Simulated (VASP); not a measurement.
Calculation: LDA (Ceperley-Alder, Perdew-Zunger), VASP's LDA PAW potentials (set 64) (plane waves; VASP 6.6.1).

VASP input:

### POSCAR
```
P
1
    5.6129240000     0.0000000000     0.0000000000
    0.0000000000    10.9300800000     0.0000000000
    0.0000000000     0.0000000000    18.4755000000
P
16
Direct
  0.7747580000   0.5983550000   0.4505920000
  0.0606290000   0.9036210000   0.4042210000
  0.4491550000   0.9035160000   0.3803520000
  0.3881600000   0.5980170000   0.4765480000
  0.9485040000   0.0950830000   0.3783460000
  0.8889530000   0.4073780000   0.4777590000
  0.2760900000   0.4008460000   0.4503360000
  0.5562090000   0.0939460000   0.4053740000
  0.4232960000   0.5950300000   0.5961480000
  0.7140810000   0.9019560000   0.5474140000
  0.0999170000   0.9065670000   0.5238110000
  0.0520840000   0.5958890000   0.6203370000
  0.6045960000   0.0940550000   0.5212110000
  0.5444340000   0.4033260000   0.6223320000
  0.9339160000   0.4092420000   0.5965900000
  0.2233840000   0.0931720000   0.5486290000
```

**KPOINTS**
```
Automatic mesh
0
Gamma
6 6 1
0 0 0
```

**INCAR**
```
ALGO=Normal
EDIFF=1E-04
ENCUT=180
ISIF=2
ISMEAR=0
LASPH=.True.
LCHARG=.False.
LREAL=Auto
LWAVE=.False.
NELM=100
PREC=Accurate
SIGMA=0.136
SYSTEM=P
```

POTCAR, in this order: P (LDA.64 set). Program: vasp_std.

The cell holds a wide vacuum, so values per volume refer to the whole cell.

Problem. What does the run give for the energy per atom (σ→0), largest force?

Solution. 
The energy per atom (σ→0) is -518.6 kJ/mol of atoms and the largest force comes out as 2.024 eV/Å.

File OSZICAR:
```
...
DAV:  13    -0.860203144745E+02   -0.45465E-03   -0.44920E-04  2136   0.851E-02    0.721E-02
DAV:  14    -0.860206732351E+02   -0.35876E-03   -0.99417E-05  1520   0.467E-02    0.504E-02
DAV:  15    -0.860214932145E+02   -0.81998E-03   -0.24968E-04  1736   0.452E-02    0.254E-02
DAV:  16    -0.860222214065E+02   -0.72819E-03   -0.21199E-04  1752   0.420E-02    0.302E-02
DAV:  17    -0.860225587038E+02   -0.33730E-03   -0.43770E-05  1472   0.217E-02    0.140E-02
DAV:  18    -0.860228779687E+02   -0.31926E-03   -0.62576E-05  1464   0.187E-02    0.135E-02
DAV:  19    -0.860229674026E+02   -0.89434E-04   -0.16166E-05  1392   0.985E-03
   1 F= -.86022967E+02 E0= -.86000121E+02  d E =-.456926E-01
```

The cell is a hypothetical sheet with vacuum, cut from a phosphorus crystal through its bonds and not relaxed: half of the atoms have only two neighbours instead of three. It isn't phosphorene. The atoms are also slightly displaced, so large forces are expected. The cutoff of 180 eV is low for phosphorus, so neither the energy nor the forces are converged with the basis.
